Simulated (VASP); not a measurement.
A convergence study with VASP on Cr (bcc, AFM order): a few settings are varied, all else stays as given below, so the limit is that of these other settings. The cell's lengths are 1 % over those of the tabulated start and one atom is moved, so it is off equilibrium.

```
Cr
1.0
    2.90880     0.00000     0.00000
    0.00000     2.90880     0.00000
    0.00000     0.00000     2.90880
Cr
2
Direct
  0.00000   0.00000   0.00000
  0.52083   0.50000   0.50000
```
Starting moments (μB, in the order of the record's atoms Cr Cr): 1.5 -1.5.

The numbers are results of PBE GGA, VASP's PBE PAW potentials (set 64) (plane waves; VASP), not measurements. The last row used: ADDGRID = .TRUE., 500 eV cut-off, 14×14×14 Γ-centred mesh, first-order Methfessel-Paxton smearing of 0.10 eV, potentials Cr_pv.

```csv
setting,E (eV/atom),pressure (GPa),largest force (eV/Å),plane waves
"ADDGRID = unset, ENCUT = 200, PREC = Low",-8.4854,-216.16,0.089,174
"ADDGRID = unset, ENCUT = 200, PREC = Normal",-8.4841,-216.31,0.094,174
"ADDGRID = .TRUE., ENCUT = 200, PREC = Normal",-8.4841,___,___,174
"ADDGRID = .TRUE., ENCUT = 200, PREC = Accurate",-8.4398,-219.60,0.091,174
"ADDGRID = unset, ENCUT = 300, PREC = Low",-9.5175,-7.76,0.306,304
"ADDGRID = unset, ENCUT = 300, PREC = Normal",-9.5159,-8.10,0.306,304
"ADDGRID = .TRUE., ENCUT = 300, PREC = Normal",-9.5158,-8.10,0.306,304
"ADDGRID = .TRUE., ENCUT = 300, PREC = Accurate",-9.5192,-7.90,0.308,304
"ADDGRID = unset, ENCUT = 400, PREC = Low",-9.5140,-8.01,0.307,468
"ADDGRID = unset, ENCUT = 400, PREC = Normal",-9.5122,-8.28,0.308,468
"ADDGRID = .TRUE., ENCUT = 400, PREC = Normal",-9.5122,-8.31,0.308,468
"ADDGRID = .TRUE., ENCUT = 400, PREC = Accurate",___,___,0.308,468
"ADDGRID = unset, ENCUT = 500, PREC = Low",-9.5156,-6.68,0.309,640
"ADDGRID = unset, ENCUT = 500, PREC = Normal",-9.5137,-6.99,0.310,640
"ADDGRID = .TRUE., ENCUT = 500, PREC = Normal",-9.5137,-6.99,0.310,640
"ADDGRID = .TRUE., ENCUT = 500, PREC = Accurate",-9.5138,-6.99,0.310,640
```

Problem. Complete the blanks.

Solution. 
- ADDGRID = .TRUE., ENCUT = 400, PREC = Accurate, E (eV/atom): -9.5123
- ADDGRID = .TRUE., ENCUT = 400, PREC = Accurate, pressure (GPa): -8.32
- ADDGRID = .TRUE., ENCUT = 200, PREC = Normal, pressure (GPa): -216.36
- ADDGRID = .TRUE., ENCUT = 200, PREC = Normal, largest force (eV/Å): 0.098

Left out are rungs that failed or repeat a setting and relaxations that didn't move; long series are thinned to 24 rows.

The compound is Cr in the bcc, AFM order structure. The cell was not relaxed at this level, it is distorted from the ideal structure. The spin order is the one that the start imposed; others were not tried in this run.
